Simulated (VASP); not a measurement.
These are PBE GGA + U (Dudarev), VASP's PBE PAW potentials (set 64) (plane waves; VASP) values and carry that method's errors.

A VASP calculation is set up with these files.

**POSCAR**
```
WC
1
    1.4841000000    -2.5705370000     0.0000000000
    1.4841000000     2.5705370000     0.0000000000
    0.0000000000     0.0000000000     2.8968000000
W C
1 1
Direct
  0.0000000000   0.0000000000   0.0000000000
  0.3333330000   0.6666670000   0.5000000000
```

INCAR:
```
SYSTEM = WC
PREC = Accurate; ENCUT = 520; LREAL = .FALSE.
LASPH = .TRUE.
EDIFF = 1E-6; NELM = 100; ALGO = Normal
LMAXMIX = 6
ISMEAR = 1; SIGMA = 0.1
GGA = PE
LDAUL = 2 -1
LDAUU = 6.0 0
LDAUJ = 0 0
LDAU = .TRUE.; LDAUTYPE = 2; LDAUPRINT = 1
ISIF = 2
LWAVE = .FALSE.; LCHARG = .FALSE.; LORBIT = 10
```

File KPOINTS:
```
Automatic mesh
0
Gamma
13 13 11
0 0 0
```

POTCAR, in this order: W_sv C (PBE.64 set). Program: vasp_std.

**Question.** What will the output report for the number of irreducible k-points (NKPTS), number of bands (NBANDS), largest plane-wave count, number of space-group operations, FFT grid (NGX, NGY, NGZ)?

**Answer.** 
```
Quantity                                       Value
--------------------------------------  ------------
number of irreducible k-points (NKPTS)           126
number of bands (NBANDS)                          13
largest plane-wave count                         617
number of space-group operations                  12
FFT grid (NGX, NGY, NGZ)                24 × 24 × 24
```

The compound is WC in the wc structure. The cell was not relaxed at this level. The run is one of a series of settings (LDAU = .TRUE., LDAUJ = 0 0, LDAUL = 2 -1, LDAUTYPE = 2, LDAUU = 6.0 0 against the base run), some of them coarse on purpose.
